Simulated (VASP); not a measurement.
Calculation: r2SCAN meta-GGA, VASP's PBE PAW potentials (set 64) (plane waves; VASP 6.6.1).

The input files of a VASP run:

INCAR:
```
ALGO=Normal
CSHIFT=0.1
EDIFF=1E-7
ENCUT=400
ISMEAR=0
LASPH=T
LCHARG=F
LMAXMIX=4
LMIXTAU=T
LOPTICS=T
LPEAD=T
LREAL=F
LWAVE=F
METAGGA=R2SCAN
NBANDS=51
NEDOS=1001
NELM=100
PREC=Accurate
SIGMA=0.01
SYSTEM=SnS2
```

KPOINTS:
```
Automatic mesh
0
Gamma
13 13 7
0 0 0
```

**POSCAR**
```
SnS2
1
    1.8359460514    -3.1799521219     0.0000000000
    1.8359460514     3.1799521219     0.0000000000
    0.0000000000     0.0000000000     6.2185826746
Sn S
1 2
Direct
  0.0000000000   0.0000000000   0.0000000000
  0.3333330000   0.6666670000   0.2350064284
  0.6666670000   0.3333330000   0.7649935716
```

POTCAR, in this order: Sn_d S (PBE.64 set). Program: vasp_std.

The dielectric response may not be converged in the k-mesh; for small gaps it tends to come out too large.

Problem. What does the run give for the energy per atom (σ→0)?

Solution. 
| Item | Value |
|---|---|
| energy per atom (σ→0) | -1358.3 kJ/mol of atoms |

**OSZICAR**
```
...
DAV:  22    -0.422318787301E+02   -0.15196E-05   -0.22863E-08 12397   0.544E-04    0.373E-04
DAV:  23    -0.422318759743E+02    0.27558E-05   -0.50124E-09  7924   0.296E-04    0.932E-05
DAV:  24    -0.422318765340E+02   -0.55979E-06   -0.72197E-10  7374   0.114E-04    0.106E-04
DAV:  25    -0.422318766979E+02   -0.16389E-06   -0.46225E-10  7251   0.845E-05    0.810E-05
DAV:  26    -0.422318771454E+02   -0.44750E-06   -0.43337E-10  7191   0.851E-05    0.885E-06
DAV:  27    -0.422318771823E+02   -0.36872E-07   -0.32786E-11  7155   0.242E-05
   1 F= -.42231877E+02 E0= -.42231877E+02  d E =-.767016E-16
 imaginary and real dielectric function
```

The compound is SnS2 in the 1T layered structure. It was relaxed first, which changed the volume by +7 %.
